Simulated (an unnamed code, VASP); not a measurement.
HfAs3 in VASP and in the unnamed code

File INCAR:

```
PREC = Accurate ; ENCUT = 600
EDIFF = 1E-6 ; ISMEAR = 0
SIGMA = 0.1 ; LREAL = F
LASPH = T ; NELM = 100
ALGO = Normal ; ISIF = 3
LWAVE = F ; LCHARG = F
GGA = PE ; IBRION = 2
NSW = 90 ; EDIFFG = -0.04
```

KPOINTS

```
regular mesh
0
Gamma
  6 6 6
```

POSCAR

```
HfAs3
1.0
   -2.4590104800      2.4590104800      2.4590104800
    2.4590104800     -2.4590104800      2.4590104800
    2.4590104800      2.4590104800     -2.4590104800
Hf As
1 3
Direct
    0.0000000000      0.0000000000      0.0000000000
    0.0000000000      0.5000000000      0.5000000000
    0.5000000000      0.0000000000      0.5000000000
    0.5000000000      0.5000000000      0.0000000000
```

Input for the unnamed code:

```yaml
crystal:
  lattice:
    - [-2.45901048, 2.45901048, 2.45901048]
    - [2.45901048, -2.45901048, 2.45901048]
    - [2.45901048, 2.45901048, -2.45901048]
  atoms:
    - { symbol: Hf, position: [0.0, 0.0, 0.0] }
    - { symbol: As, position: [0.0, 0.5, 0.5] }
    - { symbol: As, position: [0.5, 0.0, 0.5] }
    - { symbol: As, position: [0.5, 0.5, 0.0] }
basis:
  ecutwfc: 420
kpoints:
  mp_grid: { grid: [6, 6, 6] }
hamiltonian:
  xc: pbe
scf:
  occupations: { method: gaussian, width: 0.1 }
  lower_state_search: "off"
output:
  forces: true
  stress: true
  eigenvalues: true
relax:
  adjacent_minimum: "off"
  f_tol: 0.04
  max_steps: 70
  cell: { stress_tol: 0.4 }
```

Alike in both runs: task relaxation of cell and atoms; functional PBE; k mesh 6 × 6 × 6; occupations gaussian, width 0.1 eV; no spin polarisation.

|  | VASP | unnamed code |
| --- | --- | --- |
| version | VASP 6.6.1 | unnamed code |
| potentials or method | VASP PAW PBE potentials, release 64 (Hf_pv, As) | scalar-relativistic, plane waves, PAW |
| plane-wave cutoff (eV) | 600 | 420 |
| valence electrons in the cell | 25 | 71 |

VASP gave:

```
gap on the k mesh at the Fermi level, each at its own relaxed structure (eV) : none
relaxed volume (Å³/atom)                                                     : 21.30
relaxed cell length with the largest relative difference (Å)                 : 4.801
energy change over the relaxation (meV/atom)                                 : -1055
```

What did the unnamed code give for the same quantities?

gap on the k mesh at the Fermi level, each at its own relaxed structure (eV): none; relaxed volume (Å³/atom): 21.31; relaxed cell length with the largest relative difference (Å): 4.802; energy change over the relaxation (meV/atom): -1045.

A gap of «none» marks a metal or a gap that the smearing closes. The two sets of potentials don't hold the same shells in valence.

Caveats: the volume moved by over 15 % (VASP). Spin-orbit coupling is left out, which matters for the levels of Hf.

Cost of the runs:

|  | VASP | unnamed code |
| --- | --- | --- |
| wall time | not given | 23 s |
| run on | 1 core | 1 thread |
| processor | Intel Xeon 6975P-C (Granite Rapids) | Arm Neoverse V2 |
| launch command | `mpirun -np 1 vasp_std > vasp.out` | `dft run input.yaml --threads 1 --pin off --max-ram 2048MiB --backend cpu --events-out ev --progress --plain --runs-dir out` |

Each time is that of a single run on a shared host, so it is rough. The unnamed code's time covers its whole relaxation, of 8 steps. The unnamed code was a development build. These times show the scale of the cost.
